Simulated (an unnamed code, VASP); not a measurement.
## Two plane-wave programs on CS2

Contents of INCAR:

```
SYSTEM = CS2
ALGO = Normal ; EDIFF = 1E-7
ENCUT = 520 ; GGA = PE
ISIF = 2 ; ISMEAR = -1
LASPH = .TRUE. ; LCHARG = .TRUE.
LELF = .TRUE. ; LREAL = .FALSE.
LVHAR = .TRUE. ; LWAVE = .FALSE.
NBANDS = 15 ; NELM = 100
PREC = Accurate ; SIGMA = 0.1
```

Contents of KPOINTS:

```
k-points
0
G
  6 6 2
  0 0 0
```

Contents of POSCAR:

```
CS2
1.0
    2.8424310000      1.6607760000      0.0000000000
    2.8424310000     -1.6607760000      0.0000000000
    0.9612170000      0.0000000000    -10.5253200000
S C
2 1
Direct
    0.3142000000      0.3142000000      0.1240000000
    0.6858000000      0.6858000000      0.8760000000
    0.0000000000      0.0000000000      0.0000000000
```

Input for the unnamed code:

```yaml
crystal:
  lattice:
    - [2.842431, 1.660776, 0.0]
    - [2.842431, -1.660776, 0.0]
    - [0.961217, 0.0, -10.52532]
  atoms:
    - { symbol: S, position: [0.3142, 0.3142, 0.124] }
    - { symbol: S, position: [0.6858, 0.6858, 0.876] }
    - { symbol: C, position: [0.0, 0.0, 0.0] }
  symmetry: { tolerance: 0.0003 }
kpoints:
  mp_grid: { grid: [6, 6, 2], shift: [0, 0, 0] }
magnetization:
  spin_polarized: false
scf:
  occupations: { method: fermi_dirac }
  mixing: { preconditioner: ldos }
hamiltonian:
  pseudopotentials: { kind: paw }
  xc: pbe
basis:
  ecutwfc: 420
output:
  forces: true
  stress: true
  eigenvalues: true
```

The cell was built by a generator and needn't be a form met in nature.

Alike in both runs: task single point; functional PBE; k mesh 6 × 6 × 2; no spin polarisation.

```csv
,VASP,unnamed code
version,VASP 6.6.1,unnamed code
potentials or method,"VASP PAW PBE potentials, release 64 (S, C)",PAW plane waves
plane-wave cutoff (eV),520,420
occupations,"fermi-dirac, width 0.1 eV",fermi-dirac
valence electrons in the cell,16,16
```

|  | VASP | unnamed code | unnamed code less VASP |
| --- | --- | --- | --- |
| gap on the k mesh at the Fermi level (eV) | none | none | - |
| rms of the force components (eV/Å) | 0.401 | 0.395 | -0.0062 |

Atom by atom the forces differ by 0.006 eV/Å (rms over components). A gap of «none» marks a metal or a gap that the smearing closes.

Caveats: the k mesh is coarse (spacing up to 0.37 Å⁻¹), so the values aren't converged.

Run times:

- unnamed code: 1.5 s of wall time on 1 thread of an Arm Neoverse V2, started by `dft run input.yaml --threads 1 --pin off --max-ram 2560MiB --backend cpu --events-out ev --progress --plain --runs-dir out`.

Each time is that of a single run on a shared host, so it is rough. A run may also have computed things that aren't shown. The unnamed code was a development build.
